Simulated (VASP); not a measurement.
# Li16C (a cell with a defect) in VASP: single point with LDA

Aim: the single point of Li16C (a cell with a defect) with LDA.

Program: VASP 6.6.1. These are calculated values, not measurements. Logs are shortened: lines on timing, memory, paths and dates and some standing lists are left out, and cuts for length are marked.

## Step 1: The cell of the first run

The cell holds a defect, 17 atoms: a = 6.980 Å, b = 6.980 Å, c = 6.980 Å, α = 90.00°, β = 90.00°, γ = 90.00°.

## Step 2: Single point, LDA

INCAR

```
SYSTEM = Li16C
ALGO = Normal
EDIFF = 1E-7
ENCUT = 520
GGA = CA
ISIF = 2
ISMEAR = 0
LASPH = .TRUE.
LCHARG = .TRUE.
LELF = .TRUE.
LREAL = Auto
LVHAR = .TRUE.
LWAVE = .FALSE.
NBANDS = 40
NELM = 60
PREC = Accurate
SIGMA = 0.1
```

KPOINTS

```
k-points
0
G
  4 4 4
  0 0 0
```

POSCAR

```
Li16C
1.0
    6.9800000000      0.0000000000      0.0000000000
    0.0000000000      6.9800000000      0.0000000000
    0.0000000000      0.0000000000      6.9800000000
Li C
16 1
Direct
   -0.0734873926      0.0732800860      0.0005617479
    0.5525600287      0.0411164756      0.0005101719
   -0.0416749284      0.4473581662      0.0004921203
    0.0003911175     -0.0000517192      0.5004573066
    0.2931468481      0.2429759312      0.2402485673
    0.5096025788      0.4907200573      0.0004511461
    0.5073488539     -0.0358421203      0.5004389685
    0.7265633238      0.2732732092      0.2829121777
    0.0359031519      0.4922522923      0.5004581662
    0.2315958453      0.7681502865      0.2091494269
    0.2930402579      0.2429232092      0.7606517192
    0.4674094556      0.5325893983      0.5004591691
    0.7572120344      0.7071664756      0.2406687679
    0.7265338109      0.2732772206      0.7182220630
    0.2316300860      0.7681352436      0.7917606017
    0.7572521490      0.7072863897      0.7602111748
    0.7109776504      0.2885667622      0.0005832378
```

Potentials or basis: VASP PAW LDA potentials, release 64 (Li_sv, C).

Launch:

```bash
cat potpaw_LDA.64/Li_sv/POTCAR potpaw_LDA.64/C/POTCAR > POTCAR
mpirun -np 1 vasp_std > vasp.out
```

OUTCAR:

```text
SYSTEM = Li16C
   EDIFF = 1E-7
   ENCUT = 520
   GGA = CA
   ISIF = 2
   ISMEAR = 0
   LASPH = .TRUE.
   LREAL = Auto
   NELM = 60
   PREC = Accurate

 ion  position               nearest neighbor table
   1  0.927  0.073  0.001-  17 2.13
   2  0.553  0.041  0.001-  17 2.05
   3  0.958  0.447  0.000-  17 2.05
   4  0.000  1.000  0.500-
   5  0.293  0.243  0.240-
   6  0.510  0.491  0.000-  17 1.99
   7  0.507  0.964  0.500-
   8  0.727  0.273  0.283-  17 1.98
   9  0.036  0.492  0.500-
  10  0.232  0.768  0.209-
  11  0.293  0.243  0.761-
  12  0.467  0.533  0.500-
  13  0.757  0.707  0.241-
  14  0.727  0.273  0.718-  17 1.98
  15  0.232  0.768  0.792-
  16  0.757  0.707  0.760-
  17  0.711  0.289  0.001-   8 1.98  14 1.98   6 1.99   2 2.05   3 2.05   1 2.13

  LATTYP: Found a simple cubic cell.
 ALAT       =     6.9800000000

  Lattice vectors:

 A1 = (   6.9800000000,   0.0000000000,   0.0000000000)
 A2 = (   0.0000000000,   6.9800000000,   0.0000000000)
 A3 = (   0.0000000000,   0.0000000000,   6.9800000000)

Analysis of symmetry for initial positions (statically):
=====================================================================
 Subroutine PRICEL returns:
 Original cell was already a primitive cell.

 Routine SETGRP: Setting up the symmetry group for a
 simple cubic supercell.

 Subroutine GETGRP returns: Found  1 space group operations
 (whereof  1 operations were pure point group operations)
 out of a pool of 48 trial point group operations.

The static configuration has the point symmetry C_1 .

Analysis of symmetry for dynamics (positions and initial velocities):
=====================================================================
 Subroutine PRICEL returns:
 Original cell was already a primitive cell.

 Routine SETGRP: Setting up the symmetry group for a
 simple cubic supercell.

 Subroutine GETGRP returns: Found  1 space group operations
 (whereof  1 operations were pure point group operations)
 out of a pool of 48 trial point group operations.

The dynamic configuration has the point symmetry C_1 .

 Subroutine INISYM returns: Found  1 space group operations
 (whereof  1 operations are pure point group operations),
 and found     1 'primitive' translations

[... 126 lines left out ...]
   EDIFFG = 0.1E-05   stopping-criterion for IOM
   NSW    =      0    number of steps for IOM
   IBRION =     -1    ionic relax: 0-MD 1-quasi-New 2-CG
   NFREE  =      0    steps in history (QN), initial steepest desc. (CG)
   ISIF   =      2    stress and relaxation
   ISYM   =      2    0-nonsym 1-usesym 2-fastsym
   POTIM  = 0.5000    time-step for ionic-motion
   TEBEG  =    0.0;   TEEND  =   0.0 temperature during run
   PSTRESS=    0.0 pullay stress
   NELECT =      52.0000    total number of electrons
   NUPDOWN=      -1.0000    fix difference up-down
   EMIN   =  10.00;   EMAX   =-10.00  energy-range for DOS
   EFERMI =   0.00;   METHOD = LEGACY
   ISMEAR =     0;   SIGMA  =   0.10  broadening in eV -4-tet -1-fermi 0-gaus
   EFERMI_NEDOS =   21; number of points for ismear=-14 and -15
   IALGO  =     38    algorithm
   IMIX   =      4    mixing-type and parameters
     AMIX     =   0.40;   BMIX     =  1.00
     AMIX_MAG =   1.60;   BMIX_MAG =  1.00
  volume/ion in A,a.u.               =      20.00       134.99
  Fermi-wavevector in a.u.,A,eV,Ry     =   0.875428  1.654319 10.427158  0.766374
  Thomas-Fermi vector in A             =   1.995098
   LORBIT       =      0    0 simple, 1 ext, 2 COOP (PROOUT), +10 PAW based schemes
   GGA     = CA    functional components
   LHFCALC =     F    Hartree Fock is set to
   AEXX    =    0.0000 exact exchange contribution
   IVDW    =     0    specifies the selected vdW correction
   LEPSILON=     F    determine dielectric tensor
   LRPA    =     F    only Hartree local field effects (RPA)
 non-spin polarized calculation
 Gauss-broadening in eV      SIGMA  =   0.10
  energy-cutoff  :      520.00
  volume of cell :      340.07
 maximum number of plane-waves:      9183
 NGX is ok and might be reduce to    54
   NGX = 25   NGY = 25   NGZ = 25

 number of electron      51.9999985 magnetization

 Free energy of the ion-electron system (eV)
  ---------------------------------------------------
  ext. energy  EPLUGINS =         0.00000000
  ---------------------------------------------------
  free energy    TOTEN  =       -40.86278371 eV

  energy without entropy =      -40.83206570  energy(sigma->0) =      -40.84742470

 E-fermi :   0.4646     XC(G=0):  -7.1385

 val. band max:        0.4551741401   @ k =   0.5000   0.5000   0.5000
 cond. band min:       0.4856539142   @ k =   0.5000   0.0000   0.5000
 fundamental gap:      0.0304797741
 Fermi energy:         0.4646102447

 k-point     1 :       0.0000    0.0000    0.0000
  band No.  band energies     occupation
      1     -45.4551      2.00000
      2     -45.4411      2.00000
      3     -45.4409      2.00000
      4     -45.4395      2.00000
      5     -45.4393      2.00000
      6     -45.3248      2.00000
[... 973 lines left out ...]
     37       3.7824      0.00000
     38       4.2029      0.00000

 [... further k-points ...]

 [bands above 38 left out]

------------------------ aborting loop because EDIFF is reached ----------------------------------------

  FORCE on cell =-STRESS in cart. coord.  units (eV):
  Direction    XX          YY          ZZ          XY          YZ          ZX
  --------------------------------------------------------------------------------------
  -------------------------------------------------------------------------------------
  Total       -4.4309627     -4.4184490     -2.5827525     -0.3323260     -0.0040827      0.0000683
  in kB      -20.8757656    -20.8168090    -12.1682216     -1.5657003     -0.0192352      0.0003217
  external PRESSURE =     -17.9535987 kB  Pullay stress =       0.0000000 kB

 VOLUME and BASIS-vectors are now :
 -----------------------------------------------------------------------------
  energy-cutoff  :      520.00
  volume of cell :      340.07
      direct lattice vectors                 reciprocal lattice vectors
     6.980000000  0.000000000  0.000000000     0.143266476  0.000000000  0.000000000
     0.000000000  6.980000000  0.000000000     0.000000000  0.143266476  0.000000000
     0.000000000  0.000000000  6.980000000     0.000000000  0.000000000  0.143266476

 POSITION                                       TOTAL-FORCE (eV/Angst)
 -----------------------------------------------------------------------------------
      6.46706      0.51150      0.00392         0.020195     -0.019931      0.001139
      3.85687      0.28699      0.00356         0.007171      0.015612     -0.000634
      6.68911      3.12256      0.00343        -0.018198     -0.007935     -0.000379
      0.00273      6.97964      3.49319         0.007993     -0.007344      0.000010
      2.04616      1.69597      1.67693        -0.022027     -0.000226      0.010179
      3.55703      3.42523      0.00315         0.019592     -0.018832      0.001128
[... 9 lines left out ...]
      5.28562      4.93686      5.30627        -0.000941      0.022127     -0.011453
      4.96262      2.01420      0.00407         0.018068     -0.017783     -0.000899
 -----------------------------------------------------------------------------------
    total drift:                                0.011249     -0.011813     -0.004847

  FREE ENERGIE OF THE ION-ELECTRON SYSTEM (eV)
  ---------------------------------------------------
  free  energy   TOTEN  =       -40.8627837092 eV

  energy  without entropy=      -40.8320656954  energy(sigma->0) =      -40.84742470
```

OSZICAR:

```text
N       E                     dE             d eps       ncg     rms          rms(c)
DAV:   1     0.319067818642E+03    0.31907E+03   -0.22682E+04  2896   0.129E+03
[... 16 lines left out ...]
DAV:  18    -0.408634035088E+02   -0.85840E-04   -0.19261E-03  4656   0.112E-01    0.201E-01
DAV:  19    -0.408634030135E+02    0.49533E-06   -0.74170E-05  4856   0.298E-02    0.196E-01
DAV:  20    -0.408628715462E+02    0.53147E-03   -0.90498E-04  4440   0.675E-02    0.719E-02
DAV:  21    -0.408627920933E+02    0.79453E-04   -0.22108E-04  4712   0.312E-02    0.220E-02
DAV:  22    -0.408627910038E+02    0.10895E-05   -0.11319E-05  3848   0.862E-03    0.199E-02
DAV:  23    -0.408627837974E+02    0.72064E-05   -0.37036E-05  3448   0.131E-02    0.345E-03
DAV:  24    -0.408627836781E+02    0.11934E-06   -0.13869E-06  3592   0.353E-03    0.204E-03
DAV:  25    -0.408627837092E+02   -0.31077E-07   -0.85851E-07  2856   0.249E-03
   1 F= -.40862784E+02 E0= -.40847425E+02  d E =-.307180E-01
```

Run time: 22 min. Hardware: 1 thread of Intel Xeon 8259CL, shared host; peak memory 0.49 GiB.

Results:

* Free energy: -40.8628 eV
* Largest force: 0.028 eV/Å
* Band gap on the k mesh: zero (bands 26 and 27 overlap by 0.36 eV)

Forces in eV/Å, atoms in the order of the input:
```
Li   0.020 -0.020  0.001
Li   0.007  0.016 -0.001
Li  -0.018 -0.008  0.000
Li   0.008 -0.007  0.000
Li  -0.022  0.000  0.010
Li   0.020 -0.019  0.001
Li  -0.012  0.012  0.001
Li   0.000 -0.001  0.019
Li  -0.012  0.012  0.001
Li   0.005 -0.004 -0.004
Li  -0.022  0.000 -0.011
Li  -0.001  0.001  0.001
Li   0.000  0.023  0.011
Li   0.004 -0.003 -0.022
Li   0.005 -0.006  0.004
Li  -0.001  0.022 -0.011
C    0.018 -0.018 -0.001
```

Caveat: the cutoff is under 1.25 times the usual one of these potentials, so pressure, stress and relaxed cells hold a basis-set (Pulay) error.

The gap in the log of VASP goes by the Fermi energy; the results here count the filled bands.